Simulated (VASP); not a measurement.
OSZICAR of a VASP run on TiCo (CsCl type):

File OSZICAR:
```
       N       E                     dE             d eps       ncg     rms          rms(c)
DAV:   1     0.152766695310E+03    0.15277E+03   -0.10320E+04  2352   0.191E+03
DAV:   2    -0.779994689359E+01   -0.16057E+03   -0.15765E+03  2376   0.413E+02
DAV:   3    -0.170630926141E+02   -0.92631E+01   -0.91732E+01  3704   0.108E+02
DAV:   4    -0.173058620860E+02   -0.24277E+00   -0.24205E+00  2842   0.146E+01
DAV:   5    -0.173149546429E+02   -0.90926E-02   -0.90923E-02  3424   0.266E+00    0.156E+01
DAV:   6    -0.159308879038E+02    0.13841E+01   -0.12252E+01  2508   0.556E+01    0.718E+00
DAV:   7    -0.171544823306E+02   -0.12236E+01   -0.20647E+01  3652   0.515E+01    0.179E+01
DAV:   8    -0.153529212149E+02    0.18016E+01   -0.10720E+01  3456   0.353E+01    0.200E+00
DAV:   9    -0.153962379163E+02   -0.43317E-01   -0.28589E-01  3372   0.589E+00    0.198E+00
DAV:  10    -0.153726977478E+02    0.23540E-01   -0.10266E-01  3526   0.423E+00    0.460E-01
DAV:  11    -0.153717380355E+02    0.95971E-03   -0.58914E-03  2990   0.883E-01    0.207E-01
DAV:  12    -0.153713253555E+02    0.41268E-03   -0.13103E-03  3602   0.321E-01    0.481E-02
DAV:  13    -0.153713241945E+02    0.11609E-05   -0.38295E-05  2534   0.691E-02    0.295E-02
DAV:  14    -0.153713194314E+02    0.47632E-05   -0.31746E-05  3344   0.606E-02    0.710E-03
DAV:  15    -0.153713191561E+02    0.27525E-06   -0.24151E-06  1894   0.242E-02
   1 F= -.11065581E+02 E0= -.11065898E+02  d E =-.110656E+02
```

Which electronic solver shows in the log?

It is blocked Davidson (ALGO = Normal, or the opening steps of other solvers). The INCAR had ALGO = Normal.

How was spin treated?

Without spin polarisation: there is no mag entry.

Can the final energy be trusted as converged?

Self-consistency was reached. It stopped with EDIFF = 1E-6, NELM = 100, NSW = 40 and EDIFFG = -0.02 after 1 ionic step (PBE GGA, plane waves, VASP's PBE PAW potentials (set 64)).

The compound is TiCo in the CsCl type structure. This run itself relaxes the cell under an external pressure of 30 GPa, so F and E0 in the last line include the pressure–volume term and F is an enthalpy; the energy without that term is the one in the last DAV line. The run is not spin-polarised, so no magnetic state was tried. The electron count is odd and the run is not spin-polarised, which forces a metal.
